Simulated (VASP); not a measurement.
These are LDA (Ceperley-Alder, Perdew-Zunger), VASP's LDA PAW potentials (set 64) (plane waves; VASP 6.6.1) values and carry that method's errors.

VASP input:

INCAR:
```
SYSTEM = C
PREC = Accurate; ENCUT = 620; LREAL = .False.
LASPH = .True.
EDIFF = 1E-6; NELM = 100; ALGO = Normal
ISMEAR = 0; SIGMA = 0.05
IBRION = 2; NSW = 30; ISIF = 3
EDIFFG = -0.01
LWAVE = .False.; LCHARG = .False.
LATTICE_CONSTRAINTS = .FALSE. .FALSE. .TRUE.
```

**KPOINTS**
```
Automatic
0
gamma
6 9 9
```

**POSCAR**
```
C
1.0
  3.5354896470   0.0000000000   0.0000000000
  0.0000000000   2.5004460483   0.0000000000
  0.0000000000   0.0000000000   2.4962591787
C
4
Cartesian
  0.0000000000   2.5004460483   0.0000000000
  0.8838724117   0.0000000000   1.2481295893
  1.7677448235   1.2502230242   1.2481295893
  2.6516172352   1.2502230242   2.4962591787
```

POTCAR, in this order: C (LDA.64 set). Program: vasp_std.

Output of the run:

File OSZICAR:
```
       N       E                     dE             d eps       ncg     rms          rms(c)
DAV:   1     0.342768479415E+02    0.34277E+02   -0.98733E+03  2400   0.152E+03
DAV:   2    -0.397177450180E+02   -0.73995E+02   -0.68215E+02  3548   0.230E+02
DAV:   3    -0.422100896945E+02   -0.24923E+01   -0.24791E+01  3128   0.403E+01
DAV:   4    -0.422321471974E+02   -0.22058E-01   -0.21991E-01  2972   0.428E+00
DAV:   5    -0.422325175538E+02   -0.37036E-03   -0.37000E-03  2996   0.507E-01    0.830E+00
DAV:   6    -0.409537403898E+02    0.12788E+01   -0.89358E-01  2648   0.747E+00    0.482E+00
DAV:   7    -0.405087508298E+02    0.44499E+00   -0.10079E+00  2692   0.804E+00    0.106E+00
DAV:   8    -0.405080736838E+02    0.67715E-03   -0.18049E-02  2996   0.119E+00    0.449E-02
DAV:   9    -0.405080587970E+02    0.14887E-04   -0.22669E-04  2816   0.136E-01    0.241E-02
DAV:  10    -0.405080632729E+02   -0.44759E-05   -0.70015E-06  3004   0.240E-02    0.393E-03
DAV:  11    -0.405080629026E+02    0.37029E-06   -0.81485E-07  2020   0.775E-03
   1 F= -.40508063E+02 E0= -.40508063E+02  d E =-.405081E+02
       N       E                     dE             d eps       ncg     rms          rms(c)
DAV:   1    -0.405081551626E+02   -0.91890E-04   -0.10835E-02  2884   0.102E+00    0.642E-02
DAV:   2    -0.405080818596E+02    0.73303E-04   -0.29887E-04  2900   0.167E-01    0.402E-02
DAV:   3    -0.405080379484E+02    0.43911E-04   -0.89110E-05  2960   0.947E-02    0.386E-03
DAV:   4    -0.405080382941E+02   -0.34566E-06   -0.67514E-06  2804   0.234E-02
   2 F= -.40508038E+02 E0= -.40508038E+02  d E =0.246085E-04
       N       E                     dE             d eps       ncg     rms          rms(c)
DAV:   1    -0.405081566407E+02   -0.11869E-03   -0.31978E-03  2864   0.555E-01    0.350E-02
DAV:   2    -0.405081349044E+02    0.21736E-04   -0.87400E-05  2896   0.904E-02    0.219E-02
DAV:   3    -0.405081219496E+02    0.12955E-04   -0.26234E-05  2936   0.514E-02    0.210E-03
DAV:   4    -0.405081220511E+02   -0.10145E-06   -0.19839E-06  2484   0.127E-02
   3 F= -.40508122E+02 E0= -.40508122E+02  d E =-.591485E-04
```

File OUTCAR:
```
------------------------ aborting loop because EDIFF is reached ----------------------------------------
  FORCE on cell =-STRESS in cart. coord.  units (eV):
  Direction    XX          YY          ZZ          XY          YZ          ZX
  --------------------------------------------------------------------------------------
  Total       -0.0976974     -0.1335125      0.0073214      0.0000000      0.0000000      0.0000000
  in kB       -7.0874857     -9.6857072      0.5311322      0.0000000      0.0000000      0.0000000
  external PRESSURE =      -5.4140202 kB  Pullay stress =       0.0000000 kB
  volume of cell :       22.09
      direct lattice vectors                 reciprocal lattice vectors
     3.535489647  0.000000000  0.000000000     0.282846253  0.000000000  0.000000000
     0.000000000  2.500446048  0.000000000     0.000000000  0.399928645  0.000000000
     0.000000000  0.000000000  2.498240495     0.000000000  0.000000000  0.400281719
 POSITION                                       TOTAL-FORCE (eV/Angst)
 -----------------------------------------------------------------------------------
      3.53533      0.00000      0.00000         0.008392     -0.000000      0.000000
      0.88403      0.00000      1.24912        -0.008392     -0.000000     -0.000000
      1.76759      1.25022      1.24912         0.008392     -0.000000      0.000000
      2.65178      1.25022      0.00000        -0.008392      0.000000     -0.000000
 -----------------------------------------------------------------------------------
    total drift:                                0.000000     -0.000000      0.000000
  FREE ENERGIE OF THE ION-ELECTRON SYSTEM (eV)
  ---------------------------------------------------
  free  energy   TOTEN  =       -40.5081220511 eV

  energy  without entropy=      -40.5081220511  energy(sigma->0) =      -40.50812205

 reached required accuracy - stopping structural energy minimisation
```
(Selected blocks of OUTCAR.)

**CONTCAR**
```
C
   1.00000000000000
     3.5354896469999999    0.0000000000000000    0.0000000000000000
     0.0000000000000000    2.5004460483000002    0.0000000000000000
     0.0000000000000000    0.0000000000000000    2.4982404954643846
  C
     4
Direct
     0.9999550206406336    0.0000000000000000    0.0000000000000000
     0.2500449793593664    0.0000000000000000    0.5000000000000000
     0.4999550206406336    0.5000000000000000    0.5000000000000000
     0.7500449793593664    0.5000000000000000    0.0000000000000000
```

The compound is C in the diamond structure. This cell is a bulk cell without vacuum that stands for a (110) film, held at an in-plane strain of +0 % and +0 %; only the third lattice vector, along the film's normal, may change its length. Unstrained diamond is cubic, so the second and third vectors should be equally long and the stress zero: the small difference in length and the leftover stress are numerical, not an effect of the film. Symmetry was kept, so distortions that lower it aren't found.
